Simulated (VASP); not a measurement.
All values below come from PBE GGA, VASP's PBE PAW potentials (set 64) (plane waves; VASP).

VASP ran on this input.

POSCAR:
```
Fe(110) slab
1
    2.4540831588     0.0000000000    -0.0000000000
   -0.8180280487     2.3137315212    -0.0000000000
    0.0000000000    -0.0000000000    24.8291928487
Fe
5
Direct
  0.5000000000   0.5000000000   0.3385970000
  0.0000000000   0.0000000000   0.4192990000
  0.5000000000   0.5000000000   0.5000000000
  0.0000000000   0.0000000000   0.5807010000
  0.5000000000   0.5000000000   0.6614030000
```

KPOINTS:
```
Automatic mesh
0
Gamma
12 12 1
0 0 0
```

### INCAR
```
SYSTEM = Fe(110) slab
PREC = Normal; ENCUT = 400; LREAL = .FALSE.
LASPH = .TRUE.
EDIFF = 1E-5; NELM = 100; NELMIN = 4
ALGO = Normal; LMAXMIX = 4
ISMEAR = 1; SIGMA = 0.1
GGA = PE
MAGMOM = 2.5 2.5 2.5 2.5 2.5
ISPIN = 2
IBRION = 2; NSW = 50; ISIF = 2
EDIFFG = -0.03
LWAVE = .TRUE.; LCHARG = .FALSE.; LORBIT = 10
DIPOL = 0.5 0.5 0.5
LDIPOL = .TRUE.; IDIPOL = 3
```

POTCAR, in this order: Fe (PBE.64 set). Program: vasp_std.

The resulting files:

### OSZICAR
```
       N       E                     dE             d eps       ncg     rms          rms(c)
DAV:   1     0.292113252152E+03    0.29211E+03   -0.14604E+04  5160   0.112E+03
DAV:   2    -0.238101521486E+02   -0.31592E+03   -0.29561E+03  5190   0.311E+02
DAV:   3    -0.431969307610E+02   -0.19387E+02   -0.16938E+02  6084   0.103E+02
DAV:   4    -0.441959672735E+02   -0.99904E+00   -0.96163E+00  5468   0.261E+01
DAV:   5    -0.442260853385E+02   -0.30118E-01   -0.29928E-01  6266   0.301E+00    0.240E+01
DAV:   6    -0.512177510568E+02   -0.69917E+01   -0.64733E+01  6778   0.122E+02    0.508E+01
DAV:   7    -0.503334218264E+02    0.88433E+00   -0.51040E+01  7228   0.136E+02    0.494E+01
DAV:   8    -0.368487705072E+02    0.13485E+02   -0.37872E+01  7952   0.806E+01    0.165E+01
DAV:   9    -0.372690116506E+02   -0.42024E+00   -0.83699E+00  6898   0.460E+01    0.935E+00
DAV:  10    -0.389393996069E+02   -0.16704E+01   -0.45033E+00  7568   0.399E+01    0.152E+01
DAV:  11    -0.385137460449E+02    0.42565E+00   -0.41945E+00  7266   0.338E+01    0.508E+00
DAV:  12    -0.390037206992E+02   -0.48997E+00   -0.74062E-01  6032   0.101E+01    0.320E+00
DAV:  13    -0.393311793286E+02   -0.32746E+00   -0.64936E-01  6198   0.724E+00    0.151E+00
DAV:  14    -0.393558068985E+02   -0.24628E-01   -0.10947E-01  7146   0.519E+00    0.127E+00
DAV:  15    -0.394110144008E+02   -0.55208E-01   -0.54280E-02  7202   0.251E+00    0.151E+00
DAV:  16    -0.394318784127E+02   -0.20864E-01   -0.13954E-02  6042   0.151E+00    0.103E+00
DAV:  17    -0.394682985359E+02   -0.36420E-01   -0.15715E-02  8134   0.177E+00    0.676E-01
DAV:  18    -0.394680444735E+02    0.25406E-03   -0.35151E-03  7184   0.718E-01    0.523E-01
DAV:  19    -0.394538858233E+02    0.14159E-01   -0.41911E-03  6422   0.418E-01    0.440E-01
DAV:  20    -0.394481217025E+02    0.57641E-02   -0.11456E-03  6612   0.398E-01    0.360E-01
DAV:  21    -0.394460691865E+02    0.20525E-02   -0.25029E-04  6230   0.260E-01    0.299E-01
DAV:  22    -0.394456887104E+02    0.38048E-03   -0.17309E-04  5832   0.159E-01    0.223E-01
DAV:  23    -0.394507854911E+02   -0.50968E-02   -0.18513E-04  5394   0.999E-02    0.140E-01
DAV:  24    -0.394677704640E+02   -0.16985E-01   -0.15329E-03  5814   0.212E-01    0.126E-01
DAV:  25    -0.394700317019E+02   -0.22612E-02   -0.73666E-04  7124   0.225E-01    0.613E-02
DAV:  26    -0.394696170210E+02    0.41468E-03   -0.10666E-04  5210   0.638E-02    0.536E-02
DAV:  27    -0.394695310486E+02    0.85972E-04   -0.24241E-05  3922   0.429E-02    0.446E-02
DAV:  28    -0.394699788876E+02   -0.44784E-03   -0.91525E-06  3404   0.342E-02    0.299E-02
DAV:  29    -0.394711567059E+02   -0.11778E-02   -0.50690E-05  4266   0.554E-02    0.983E-03
DAV:  30    -0.394721033913E+02   -0.94669E-03   -0.45279E-05  4438   0.354E-02    0.142E-02
DAV:  31    -0.394725661171E+02   -0.46273E-03   -0.19055E-05  3818   0.214E-02    0.155E-02
DAV:  32    -0.394728594722E+02   -0.29336E-03   -0.65745E-06  3418   0.147E-02    0.158E-02
DAV:  33    -0.394730911124E+02   -0.23164E-03   -0.50310E-06  3316   0.185E-02    0.568E-03
DAV:  34    -0.394733501122E+02   -0.25900E-03   -0.85270E-06  3390   0.169E-02    0.431E-03
DAV:  35    -0.394734166504E+02   -0.66538E-04   -0.18884E-06  3288   0.104E-02    0.308E-03
DAV:  36    -0.394734349895E+02   -0.18339E-04   -0.43529E-07  3006   0.382E-03    0.148E-03
DAV:  37    -0.394734469163E+02   -0.11927E-04   -0.38442E-07  3142   0.325E-03    0.927E-04
DAV:  38    -0.394734498042E+02   -0.28878E-05   -0.12298E-07  2862   0.202E-03
   1 F= -.39473450E+02 E0= -.39473238E+02  d E =-.394734E+02  mag=    12.0191
       N       E                     dE             d eps       ncg     rms          rms(c)
DAV:   1    -0.394730295480E+02    0.41737E-03   -0.24964E-01  5160   0.257E+00    0.336E-01
DAV:   2    -0.394804765591E+02   -0.74470E-02   -0.24023E-02  8270   0.297E+00    0.105E+00
DAV:   3    -0.394751270830E+02    0.53495E-02   -0.37681E-02  8330   0.341E+00    0.467E-01
DAV:   4    -0.394754286892E+02   -0.30161E-03   -0.97666E-03  8482   0.172E+00    0.459E-01
DAV:   5    -0.394742919807E+02    0.11367E-02   -0.26196E-03  8174   0.109E+00    0.392E-02
DAV:   6    -0.394742724230E+02    0.19558E-04   -0.15252E-04  5410   0.105E-01    0.222E-02
DAV:   7    -0.394742290683E+02    0.43355E-04   -0.18605E-05  3488   0.849E-02    0.264E-02
DAV:   8    -0.394742130662E+02    0.16002E-04   -0.89732E-06  2666   0.645E-02    0.756E-03
DAV:   9    -0.394742087944E+02    0.42718E-05   -0.35623E-06  2766   0.199E-02
   2 F= -.39474209E+02 E0= -.39474049E+02  d E =-.758990E-03  mag=    12.0201
       N       E                     dE             d eps       ncg     rms          rms(c)
DAV:   1    -0.394738577702E+02    0.35530E-03   -0.93989E-02  5160   0.158E+00    0.207E-01
DAV:   2    -0.394768384500E+02   -0.29807E-02   -0.93342E-03  8304   0.188E+00    0.665E-01
DAV:   3    -0.394746304781E+02    0.22080E-02   -0.13617E-02  8362   0.212E+00    0.281E-01
DAV:   4    -0.394747575583E+02   -0.12708E-03   -0.35721E-03  8510   0.105E+00    0.282E-01
DAV:   5    -0.394743199225E+02    0.43764E-03   -0.96541E-04  8138   0.665E-01    0.241E-02
DAV:   6    -0.394743069836E+02    0.12939E-04   -0.55414E-05  5220   0.611E-02    0.139E-02
DAV:   7    -0.394742974296E+02    0.95541E-05   -0.74274E-06  3026   0.555E-02
   3 F= -.39474297E+02 E0= -.39474170E+02  d E =-.847625E-03  mag=    12.0208
```

**OUTCAR**
```
------------------------ aborting loop because EDIFF is reached ----------------------------------------
  FORCE on cell =-STRESS in cart. coord.  units (eV):
  Direction    XX          YY          ZZ          XY          YZ          ZX
  --------------------------------------------------------------------------------------
  Total       -1.1407095     -1.3145258     -0.0412603     -0.2458135      0.0000000      0.0000000
  in kB      -12.9634563    -14.9387707     -0.4688979     -2.7935178      0.0000000      0.0000000
  external PRESSURE =      -9.4570416 kB  Pullay stress =       0.0000000 kB
  volume of cell :      140.98
      direct lattice vectors                 reciprocal lattice vectors
     2.454083159  0.000000000  0.000000000     0.407484154  0.144067479  0.000000000
    -0.818028049  2.313731521  0.000000000     0.000000000  0.432202263  0.000000000
     0.000000000  0.000000000 24.829192849     0.000000000  0.000000000  0.040275171
 POSITION                                       TOTAL-FORCE (eV/Angst)
 -----------------------------------------------------------------------------------
      0.81803      1.15687      8.41059        -0.000000     -0.000000     -0.015159
      0.00000      0.00000     10.40251         0.000000      0.000000     -0.007797
      0.81803      1.15687     12.41460        -0.000000      0.000000     -0.000000
      0.00000      0.00000     14.42669         0.000000     -0.000000      0.007797
      0.81803      1.15687     16.41860        -0.000000      0.000000      0.015159
 -----------------------------------------------------------------------------------
    total drift:                                0.000000      0.000000      0.000000
  FREE ENERGIE OF THE ION-ELECTRON SYSTEM (eV)
  ---------------------------------------------------
  free  energy   TOTEN  =       -39.4742974296 eV

  energy  without entropy=      -39.4739159871  energy(sigma->0) =      -39.47417028

 total charge

# of ion       s       p       d       tot
------------------------------------------
    1        0.479   0.400   6.217   7.096
    2        0.484   0.533   6.251   7.268
    3        0.484   0.534   6.237   7.255
    4        0.484   0.533   6.251   7.268
    5        0.479   0.400   6.217   7.096
--------------------------------------------------
tot          2.409   2.399  31.175  35.983

 magnetization (x)

# of ion       s       p       d       tot
------------------------------------------
    1       -0.005  -0.019   2.557   2.534
    2       -0.015  -0.057   2.370   2.298
    3       -0.014  -0.058   2.329   2.257
    4       -0.015  -0.057   2.370   2.298
    5       -0.005  -0.019   2.557   2.534
--------------------------------------------------
tot         -0.055  -0.208  12.184  11.921

 reached required accuracy - stopping structural energy minimisation
```
(Selected blocks of OUTCAR.)

**CONTCAR**
```
Fe(110) slab
   1.00000000000000
     2.4540831588000001    0.0000000000000000    0.0000000000000000
    -0.8180280487000000    2.3137315211999998    0.0000000000000000
     0.0000000000000000    0.0000000000000000   24.8291928487000000
  Fe
     5
Direct
     0.5000000000000000    0.5000000000000000    0.3387379006607938
     0.0000000000000000    0.0000000000000000    0.4189627595767684
     0.5000000000000000    0.5000000000000000    0.5000000000000000
     0.0000000000000000    0.0000000000000000    0.5810372404232316
     0.5000000000000000    0.5000000000000000    0.6612620993392062
```

The cell is a thin slab with vacuum, built from Fe (bcc): (110) face.
